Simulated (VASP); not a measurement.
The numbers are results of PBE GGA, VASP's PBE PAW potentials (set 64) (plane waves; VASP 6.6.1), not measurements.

VASP ran on this input.

### KPOINTS
```
kpoints
0
Gamma
1 1 1
0 0 0
```

**POSCAR**
```
Ti23O48
1
    9.3112496639     0.0000000000     0.0000000000
    0.0000000000     9.3112496639     0.0000000000
    0.0000000000     0.0000000000     8.9060270283
Ti O
23 48
Direct
  0.0000000000   0.0000000000   0.0000000000
  0.2500000000   0.2500000000   0.1666670000
  0.0000000000   0.0000000000   0.3333330000
  0.2500000000   0.2500000000   0.5000000000
  0.0000000000   0.0000000000   0.6666670000
  0.2500000000   0.2500000000   0.8333330000
  0.0000000000   0.5000000000   0.0000000000
  0.2500000000   0.7500000000   0.1666670000
  0.0000000000   0.5000000000   0.3333330000
  0.2500000000   0.7500000000   0.5000000000
  0.0000000000   0.5000000000   0.6666670000
  0.2500000000   0.7500000000   0.8333330000
  0.5000000000   0.0000000000   0.0000000000
  0.7500000000   0.2500000000   0.1666670000
  0.5000000000   0.0000000000   0.3333330000
  0.7500000000   0.2500000000   0.5000000000
  0.5000000000   0.0000000000   0.6666670000
  0.7500000000   0.2500000000   0.8333330000
  0.5041320000   0.4961070000   0.9983610000
  0.7500000000   0.7500000000   0.1666670000
  0.7500000000   0.7500000000   0.5000000000
  0.5029110000   0.5046480000   0.6692820000
  0.7500000000   0.7500000000   0.8333330000
  0.1525000000   0.1525000000   0.0000000000
  0.4025000000   0.0975000000   0.1666670000
  0.0975000000   0.4025000000   0.1666670000
  0.3475000000   0.3475000000   0.0000000000
  0.1525000000   0.1525000000   0.3333330000
  0.4025000000   0.0975000000   0.5000000000
  0.0975000000   0.4025000000   0.5000000000
  0.3510170000   0.3450300000   0.3296060000
  0.1525000000   0.1525000000   0.6666670000
  0.4025000000   0.0975000000   0.8333330000
  0.0975000000   0.4025000000   0.8333330000
  0.3475000000   0.3475000000   0.6666670000
  0.1525000000   0.6525000000   0.0000000000
  0.3998600000   0.6013940000   0.1687380000
  0.0975000000   0.9025000000   0.1666670000
  0.3475000000   0.8475000000   0.0000000000
  0.1525000000   0.6525000000   0.3333330000
  0.4073910000   0.6006210000   0.4997920000
  0.0975000000   0.9025000000   0.5000000000
  0.3475000000   0.8475000000   0.3333330000
  0.1525000000   0.6525000000   0.6666670000
  0.4025000000   0.5975000000   0.8333330000
  0.0975000000   0.9025000000   0.8333330000
  0.3475000000   0.8475000000   0.6666670000
  0.6525000000   0.1525000000   0.0000000000
  0.9025000000   0.0975000000   0.1666670000
  0.6021420000   0.4019850000   0.1654480000
  0.8475000000   0.3475000000   0.0000000000
  0.6525000000   0.1525000000   0.3333330000
  0.9025000000   0.0975000000   0.5000000000
  0.5974830000   0.4003670000   0.5024620000
  0.8475000000   0.3475000000   0.3333330000
  0.6525000000   0.1525000000   0.6666670000
  0.9025000000   0.0975000000   0.8333330000
  0.5975000000   0.4025000000   0.8333330000
  0.8475000000   0.3475000000   0.6666670000
  0.6525000000   0.6525000000   0.0000000000
  0.9025000000   0.5975000000   0.1666670000
  0.5975000000   0.9025000000   0.1666670000
  0.8475000000   0.8475000000   0.0000000000
  0.6501770000   0.6519950000   0.3303050000
  0.9025000000   0.5975000000   0.5000000000
  0.5975000000   0.9025000000   0.5000000000
  0.8475000000   0.8475000000   0.3333330000
  0.6525000000   0.6525000000   0.6666670000
  0.9025000000   0.5975000000   0.8333330000
  0.5975000000   0.9025000000   0.8333330000
  0.8475000000   0.8475000000   0.6666670000
```

### INCAR
```
SYSTEM = Ti23O48
PREC = Normal
ENCUT = 400
EDIFF = 1E-5
NELM = 100
ALGO = Fast
LREAL = Auto
LASPH = .TRUE.
ISMEAR = 0
SIGMA = 0.05
GGA = PE
LMAXMIX = 4
LWAVE = .FALSE.
LCHARG = .FALSE.
NELMIN = 4
ISYM = 0
ISPIN = 2
NUPDOWN = 2
MAGMOM = 71*0.0282
LORBIT = 10
IBRION = 2
ISIF = 2
NSW = 60
EDIFFG = -0.03
```

POTCAR, in this order: Ti O (PBE.64 set). Program: vasp_gam.

The supercell is sampled at Γ alone, which is coarse: total energies, pressure and levels can be off, energies of defects by several tenths of an eV.

Task: Predict the energy per atom (σ→0) after relaxation.

Result: 
```yaml
energy per atom (σ→0): -8.629 eV/atom
```

OSZICAR:
```
...
       N       E                     dE             d eps       ncg     rms          rms(c)
DAV:   1    -0.612632978175E+03    0.47897E-03   -0.45570E-01   936   0.166E+00    0.153E-01
RMM:   2    -0.612633818494E+03   -0.84032E-03   -0.11529E-02   916   0.306E-01    0.222E-01
RMM:   3    -0.612634039550E+03   -0.22106E-03   -0.24287E-03   984   0.128E-01    0.129E-01
RMM:   4    -0.612634006661E+03    0.32890E-04   -0.49701E-04   987   0.564E-02    0.113E-01
RMM:   5    -0.612633978745E+03    0.27916E-04   -0.11538E-04   912   0.334E-02    0.716E-02
RMM:   6    -0.612633977202E+03    0.15430E-05   -0.66124E-05   870   0.199E-02
  20 F= -.61263398E+03 E0= -.61263288E+03  d E =-.520197E-03  mag=     2.0000
```

The cell is a supercell with a defect, built from TiO2 (rutile): vac_Ti, neutral. NUPDOWN holds its moment at 2 μB, so this need not be the lowest spin state.
